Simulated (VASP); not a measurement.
Output of a VASP run:

OUTCAR:
```
 ion  position               nearest neighbor table
   1  0.000  0.000  0.000-   2 3.08   2 3.08   2 3.08   2 3.08   2 3.08   2 3.08
   2  0.500  0.500  0.500-   1 3.08   1 3.08   1 3.08   1 3.08   1 3.08   1 3.08
  LATTYP: Found a face centered cubic cell.
 ALAT       =     6.1626492686
 Subroutine PRICEL returns:
 Original cell was already a primitive cell.
 Subroutine GETGRP returns: Found 48 space group operations
The static configuration has the point symmetry O_h .
The dynamic configuration has the point symmetry O_h .
 Subroutine INISYM returns: Found 48 space group operations
 Subroutine IBZKPT returns following result:
 Found     72 irreducible k-points:

 Following reciprocal coordinates:
            Coordinates               Weight
  0.000000  0.000000  0.000000      1.000000
  0.083333  0.000000  0.000000      8.000000
  0.166667  0.000000  0.000000      8.000000
  0.250000  0.000000  0.000000      8.000000
  0.333333  0.000000  0.000000      8.000000
  0.416667  0.000000  0.000000      8.000000
  0.500000  0.000000  0.000000      4.000000
  0.083333  0.083333  0.000000      6.000000
  0.166667  0.083333  0.000000     24.000000
  0.250000  0.083333  0.000000     24.000000
  0.333333  0.083333  0.000000     24.000000
  0.416667  0.083333  0.000000     24.000000
  0.500000  0.083333  0.000000     24.000000
 -0.416667  0.083333  0.000000     24.000000
 -0.333333  0.083333  0.000000     24.000000
 -0.250000  0.083333  0.000000     24.000000
 -0.166667  0.083333  0.000000     24.000000
 -0.083333  0.083333  0.000000     12.000000
  0.166667  0.166667  0.000000      6.000000
  0.250000  0.166667  0.000000     24.000000
  0.333333  0.166667  0.000000     24.000000
  0.416667  0.166667  0.000000     24.000000
  0.500000  0.166667  0.000000     24.000000
 -0.416667  0.166667  0.000000     24.000000
 -0.333333  0.166667  0.000000     24.000000
 -0.250000  0.166667  0.000000     24.000000
 -0.166667  0.166667  0.000000     12.000000
  0.250000  0.250000  0.000000      6.000000
  0.333333  0.250000  0.000000     24.000000
  0.416667  0.250000  0.000000     24.000000
  0.500000  0.250000  0.000000     24.000000
 -0.416667  0.250000  0.000000     24.000000
 -0.333333  0.250000  0.000000     24.000000
 -0.250000  0.250000  0.000000     12.000000
  0.333333  0.333333  0.000000      6.000000
  0.416667  0.333333  0.000000     24.000000
  0.500000  0.333333  0.000000     24.000000
 -0.416667  0.333333  0.000000     24.000000
 -0.333333  0.333333  0.000000     12.000000
  0.416667  0.416667  0.000000      6.000000
   k-points           NKPTS =     72   k-points in BZ     NKDIM =     72   number of bands    NBANDS=     13
   number of dos      NEDOS =    601   number of ions     NIONS =      2
   total plane-waves  NPLWV =  21952
   dimension x,y,z NGX =    28 NGY =   28 NGZ =   28
   dimension x,y,z NGXF=    56 NGYF=   56 NGZF=   56
   ions per type =               1   1
   PREC   = accura    normal or accurate (medium, high low for compatibility)
   ISTART =      0    job   : 0-new  1-cont  2-samecut
   ICHARG =      2    charge: 1-file 2-atom 10-const
   ISPIN  =      1    spin polarized calculation?
   LNONCOLLINEAR =      F non collinear calculations
   LSORBIT =      F    spin-orbit coupling
   INIWAV =      1    electr: 0-lowe 1-rand  2-diag
   ENCUT  =  400.0 eV  29.40 Ry    5.42 a.u.   7.11  7.11  7.11*2*pi/ulx,y,z
   NELM   =    100;   NELMIN=  2; NELMDL= -5     # of ELM steps
   EDIFF  = 0.1E-06   stopping-criterion for ELM
   LREAL  =      F    real-space projection
   NLSPLINE    = F    spline interpolate recip. space projectors
   LMAXMIX     =    4 max onsite mixed and CHGCAR
   VOSKOWN=      0    Vosko Wilk Nusair interpolation
   EDIFFG = 0.1E-05   stopping-criterion for IOM
   NSW    =      0    number of steps for IOM
   NBLOCK =      1;   KBLOCK =      1    inner block; outer block
   IBRION =     -1    ionic relax: 0-MD 1-quasi-New 2-CG
...
```

OSZICAR:
```
       N       E                     dE             d eps       ncg     rms          rms(c)
DAV:   1     0.108295579631E+03    0.10830E+03   -0.73930E+03  1877   0.123E+03
DAV:   2     0.857686260257E+00   -0.10744E+03   -0.10535E+03  1932   0.303E+02
DAV:   3    -0.695010077427E+01   -0.78078E+01   -0.77194E+01  2445   0.865E+01
DAV:   4    -0.715181059528E+01   -0.20171E+00   -0.20155E+00  2445   0.150E+01
DAV:   5    -0.715709384444E+01   -0.52832E-02   -0.52825E-02  2607   0.213E+00    0.531E+00
DAV:   6    -0.709029237871E+01    0.66801E-01   -0.15020E-01  2495   0.748E+00    0.315E+00
DAV:   7    -0.708595052182E+01    0.43419E-02   -0.48960E-02  2625   0.304E+00    0.762E-01
DAV:   8    -0.708509549053E+01    0.85503E-03   -0.66542E-03  2495   0.137E+00    0.136E-01
DAV:   9    -0.708514839605E+01   -0.52906E-04   -0.40806E-04  2345   0.315E-01    0.561E-02
DAV:  10    -0.708514776541E+01    0.63065E-06   -0.26097E-05  2828   0.683E-02    0.402E-02
DAV:  11    -0.708514563242E+01    0.21330E-05   -0.76425E-06  2100   0.434E-02    0.184E-02
DAV:  12    -0.708514759689E+01   -0.19645E-05   -0.10164E-06  2102   0.178E-02    0.337E-03
DAV:  13    -0.708514797264E+01   -0.37575E-06   -0.14721E-07  1673   0.365E-03    0.234E-03
DAV:  14    -0.708514762241E+01    0.35023E-06   -0.22843E-08  1146   0.157E-03    0.127E-03
DAV:  15    -0.708514756696E+01    0.55451E-07   -0.53819E-09  1116   0.827E-04
   1 F= -.70851476E+01 E0= -.70851476E+01  d E =0.000000E+00
```

**OUTCAR**
```
------------------------ aborting loop because EDIFF is reached ----------------------------------------
  FORCE on cell =-STRESS in cart. coord.  units (eV):
  Direction    XX          YY          ZZ          XY          YZ          ZX
  --------------------------------------------------------------------------------------
  Total       -0.0149703     -0.0149703     -0.0149703     -0.0000000     -0.0000000      0.0000000
  in kB       -0.4099194     -0.4099194     -0.4099194     -0.0000000     -0.0000000      0.0000000
  external PRESSURE =      -0.4099194 kB  Pullay stress =       0.0000000 kB
  volume of cell :       58.51
      direct lattice vectors                 reciprocal lattice vectors
     0.000000000  3.081324634  3.081324634    -0.162267875  0.162267875  0.162267875
     3.081324634  0.000000000  3.081324634     0.162267875 -0.162267875  0.162267875
     3.081324634  3.081324634  0.000000000     0.162267875  0.162267875 -0.162267875
  FREE ENERGIE OF THE ION-ELECTRON SYSTEM (eV)
  ---------------------------------------------------
  free  energy   TOTEN  =        -7.0851475670 eV

  energy  without entropy=       -7.0851475670  energy(sigma->0) =       -7.08514757

 total charge

# of ion       s       p       d       tot
------------------------------------------
    1        0.958   0.480   9.871  11.309
    2        1.384   1.955   0.034   3.373
--------------------------------------------------
tot          2.342   2.435   9.905  14.682
```
(Selected blocks of OUTCAR.)

POSCAR:
```
InTe
1
    0.0000000000     3.0813246343     3.0813246343
    3.0813246343     0.0000000000     3.0813246343
    3.0813246343     3.0813246343     0.0000000000
In Te
1 1
Direct
  0.0000000000   0.0000000000   0.0000000000
  0.5000000000   0.5000000000   0.5000000000
```

Reconstruct the remaining input files.

One answer among several that fit: the input of the run itself, PBEsol GGA, plane waves, VASP's PBE PAW potentials (set 64).

**KPOINTS**
```
Regular mesh
0
Gamma
 12 12 12
```

INCAR:
```
# general
SYSTEM  = InTe
PREC    = Accurate
ENCUT   = 400
LREAL   = .FALSE.
LASPH   = .TRUE.

# electronic loop
EDIFF   = 1E-7
NELM    = 100
ALGO    = Normal
LMAXMIX = 4

# smearing
ISMEAR  = -5

# functional
GGA     = PS

# ions
ISIF    = 2

# output
LWAVE   = .FALSE.
LCHARG  = .TRUE.
LORBIT  = 11
NEDOS   = 601
```

POTCAR, in this order: In_d Te (PBE.64 set). Program: vasp_std.

For a metal the tetrahedron method with Blöchl corrections gives inexact stress and forces.

The structure comes from a computed database's InTe entry (Fm-3m); how it stands against other phases isn't given here. It was relaxed first. The electron count is odd and the run is not spin-polarised, which forces a metal.
